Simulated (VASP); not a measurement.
Computed with PBE GGA, VASP's PBE PAW potentials (set 64) (plane waves; VASP).

The input files of a VASP run:

File POSCAR:
```
Cu
1
    0.0000000000     1.7777620000     1.7797720000
    1.7966010000     0.0000000000     1.7797720000
    1.7966010000     1.7777620000     0.0000000000
Cu
1
Direct
  0.0000000000   0.0000000000   0.0000000000
```

### INCAR
```
ALGO = Normal
EDIFF = 1E-6
ENCUT = 400
GGA = PE
ISIF = 2
ISMEAR = 1
KGAMMA = T
KSPACING = 0.25
LASPH = T
LCHARG = F
LMAXMIX = 4
LREAL = F
LWAVE = F
NELM = 100
PREC = Accurate
SIGMA = 0.1
SYSTEM = Cu
```

POTCAR, in this order: Cu (PBE.64 set). Program: vasp_std.

Gaps are read on the run's mesh, which can miss a band edge.

Question: What does the run give for the energy per atom (σ→0), pressure, band gap (on the k-mesh)?

Answer: 
* **energy per atom (σ→0)**: -3.713 eV/atom
* **band gap (on the k-mesh)**: none (metal, semimetal or under 0.01 eV)
* **pressure**: 7.71 GPa

**OSZICAR**
```
...
DAV:   6    -0.406532765890E+01    0.56771E+00   -0.16430E+01  6511   0.944E+01    0.369E+00
DAV:   7    -0.372687561960E+01    0.33845E+00   -0.24704E+00  6578   0.363E+01    0.607E-01
DAV:   8    -0.371485544042E+01    0.12020E-01   -0.47528E-03  6695   0.112E+00    0.293E-01
DAV:   9    -0.371333555186E+01    0.15199E-02   -0.10338E-02  6800   0.219E+00    0.263E-02
DAV:  10    -0.371334045299E+01   -0.49011E-05   -0.34083E-05  9025   0.112E-01    0.748E-03
DAV:  11    -0.371333934702E+01    0.11060E-05   -0.63779E-07  4120   0.171E-02    0.334E-04
DAV:  12    -0.371333938251E+01   -0.35496E-07   -0.35140E-08  3398   0.264E-03
   1 F= -.37133394E+01 E0= -.37133277E+01  d E =-.349054E-04
```

The compound is Cu in the fcc structure. The cell was not relaxed at this level and is slightly strained from cubic to orthorhombic (Fmmm). The run is one of a series of settings (KGAMMA = .TRUE., KSPACING = 0.25, KPOINTS file removed against the base run), some of them coarse on purpose.
